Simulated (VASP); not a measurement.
Level of theory: PBE GGA, VASP's PBE PAW potentials (set 64) (plane waves; VASP 6.6.1).

VASP ran on this input.

### POSCAR
```
Si slab of Si/Au
1
    7.6805940000     0.0000000000     0.0000000000
   -3.8402970000     6.6515890000     0.0000000000
    0.0000000000     0.0000000000    22.0550760000
Si
24
Direct
  0.3333330000   0.1666670000   0.3725590608
  0.0000000000   0.0000000000   0.3410355250
  0.1666670000   0.3333330000   0.5173461236
  0.3333330000   0.1666670000   0.4826538764
  0.0000000000   1.0000000000   0.6589644750
  0.1666670000   0.3333330000   0.6274409392
  0.3333330000   0.6666670000   0.3725590608
  0.0000000000   0.5000000000   0.3410355250
  0.1666670000   0.8333330000   0.5173461236
  0.3333330000   0.6666670000   0.4826538764
  0.0000000000   0.5000000000   0.6589644750
  0.1666670000   0.8333330000   0.6274409392
  0.8333330000   0.1666670000   0.3725590608
  0.5000000000   0.0000000000   0.3410355250
  0.6666670000   0.3333330000   0.5173461236
  0.8333330000   0.1666670000   0.4826538764
  0.5000000000   1.0000000000   0.6589644750
  0.6666670000   0.3333330000   0.6274409392
  0.8333330000   0.6666670000   0.3725590608
  0.5000000000   0.5000000000   0.3410355250
  0.6666670000   0.8333330000   0.5173461236
  0.8333330000   0.6666670000   0.4826538764
  0.5000000000   0.5000000000   0.6589644750
  0.6666670000   0.8333330000   0.6274409392
```

### INCAR
```
SYSTEM = Si slab of Si/Au
PREC = Normal; ENCUT = 350; LREAL = Auto
LASPH = .TRUE.; SYMPREC = 1E-4
EDIFF = 1E-6; NELM = 100; NELMIN = 4
ALGO = Normal
ISMEAR = 1; SIGMA = 0.1
GGA = PE
LWAVE = .FALSE.; LCHARG = .FALSE.; LORBIT = 11
LVHAR = .TRUE.
DIPOL = 0.5 0.5 0.5
LDIPOL = .TRUE.; IDIPOL = 3
```

### KPOINTS
```
Automatic
0
gamma
 4 4 1
```

POTCAR, in this order: Si (PBE.64 set). Program: vasp_std. Read from the step before: WAVECAR.

The run wrote:

File OSZICAR:
```
       N       E                     dE             d eps       ncg     rms          rms(c)
DAV:   1    -0.120585117813E+03   -0.12059E+03   -0.33700E-05   537   0.159E-02    0.493E-03
DAV:   2    -0.120585116264E+03    0.15492E-05   -0.92569E-06   563   0.924E-03    0.356E-03
DAV:   3    -0.120585116181E+03    0.83619E-07   -0.11095E-06   289   0.321E-03    0.201E-03
DAV:   4    -0.120585116193E+03   -0.12740E-07   -0.29354E-07   289   0.216E-03
   1 F= -.12058512E+03 E0= -.12058939E+03  d E =0.128116E-01
```

**OUTCAR**
```
------------------------ aborting loop because EDIFF is reached ----------------------------------------
  FORCE on cell =-STRESS in cart. coord.  units (eV):
  Direction    XX          YY          ZZ          XY          YZ          ZX
  --------------------------------------------------------------------------------------
  Total        4.2398570      4.2398563      0.3903719      0.0000000      0.0000000      0.0000000
  in kB        6.0288297      6.0288288      0.5550861      0.0000000      0.0000000      0.0000000
  external PRESSURE =       4.2042482 kB  Pullay stress =       0.0000000 kB
  volume of cell :     1126.75
      direct lattice vectors                 reciprocal lattice vectors
     7.680594000  0.000000000  0.000000000     0.130198263  0.075170008  0.000000000
    -3.840297000  6.651589000  0.000000000     0.000000000  0.150340016  0.000000000
     0.000000000  0.000000000 22.055076000     0.000000000  0.000000000  0.045341036
 POSITION                                       TOTAL-FORCE (eV/Angst)
 -----------------------------------------------------------------------------------
      1.92014      1.10860      8.21682        -0.000000     -0.000000     -0.005346
      0.00000      0.00000      7.52156        -0.000000      0.000000     -0.022400
      0.00000      2.21719     11.41011         0.000000     -0.000000      0.002745
      1.92014      1.10860     10.64497        -0.000000     -0.000000     -0.002745
      0.00000      0.00000     14.53351         0.000000      0.000000      0.022400
      0.00000      2.21719     13.83826         0.000000      0.000000      0.005346
     -0.00000      4.43439      8.21682        -0.000000     -0.000000     -0.005346
     -1.92015      3.32579      7.52156        -0.000000     -0.000000     -0.022400
     -1.92014      5.54299     11.41011         0.000000      0.000000      0.002745
     -0.00000      4.43439     10.64497        -0.000000     -0.000000     -0.002745
     -1.92015      3.32579     14.53351         0.000000     -0.000000      0.022400
     -1.92014      5.54299     13.83826        -0.000000      0.000000      0.005346
      5.76044      1.10860      8.21682        -0.000000      0.000000     -0.005346
      3.84030      0.00000      7.52156        -0.000000     -0.000000     -0.022400
      3.84030      2.21719     11.41011        -0.000000      0.000000      0.002745
      5.76044      1.10860     10.64497        -0.000000      0.000000     -0.002745
      3.84030      0.00000     14.53351         0.000000     -0.000000      0.022400
      3.84030      2.21719     13.83826         0.000000      0.000000      0.005346
      3.84029      4.43439      8.21682        -0.000000     -0.000000     -0.005346
      1.92015      3.32579      7.52156        -0.000000      0.000000     -0.022400
      1.92015      5.54299     11.41011         0.000000      0.000000      0.002745
      3.84029      4.43439     10.64497         0.000000      0.000000     -0.002745
      1.92015      3.32579     14.53351        -0.000000     -0.000000      0.022400
      1.92015      5.54299     13.83826         0.000000      0.000000      0.005346
 -----------------------------------------------------------------------------------
    total drift:                               -0.000000     -0.000000      0.000000
  FREE ENERGIE OF THE ION-ELECTRON SYSTEM (eV)
  ---------------------------------------------------
  free  energy   TOTEN  =      -120.5851161933 eV

  energy  without entropy=     -120.5979278141  energy(sigma->0) =     -120.58938673

 total charge

# of ion       s       p       d       tot
------------------------------------------
    1        0.761   0.916   0.000   1.676
    2        0.795   0.870   0.000   1.665
    3        0.771   0.907   0.000   1.678
    4        0.771   0.907   0.000   1.678
    5        0.795   0.870   0.000   1.665
    6        0.761   0.916   0.000   1.676
    7        0.761   0.916   0.000   1.676
    8        0.795   0.870   0.000   1.665
    9        0.771   0.907   0.000   1.678
   10        0.771   0.907   0.000   1.678
   11        0.795   0.870   0.000   1.665
   12        0.761   0.916   0.000   1.676
   13        0.761   0.916   0.000   1.676
   14        0.795   0.870   0.000   1.665
   15        0.771   0.907   0.000   1.678
   16        0.771   0.907   0.000   1.678
   17        0.795   0.870   0.000   1.665
   18        0.761   0.916   0.000   1.676
   19        0.761   0.916   0.000   1.676
   20        0.795   0.870   0.000   1.665
   21        0.771   0.907   0.000   1.678
   22        0.771   0.907   0.000   1.678
   23        0.795   0.870   0.000   1.665
   24        0.761   0.916   0.000   1.676
--------------------------------------------------
tot         18.611  21.548   0.000  40.159
```
(Selected blocks of OUTCAR.)

The cell is a thin slab with vacuum, cut from diamond-structure Si normal to a threefold axis. Both faces are bare and unreconstructed, so each outermost atom has three neighbours and a dangling bond. The run was not spin-polarized. Real surfaces of this orientation reconstruct, so the energy and forces belong to this idealized slab.
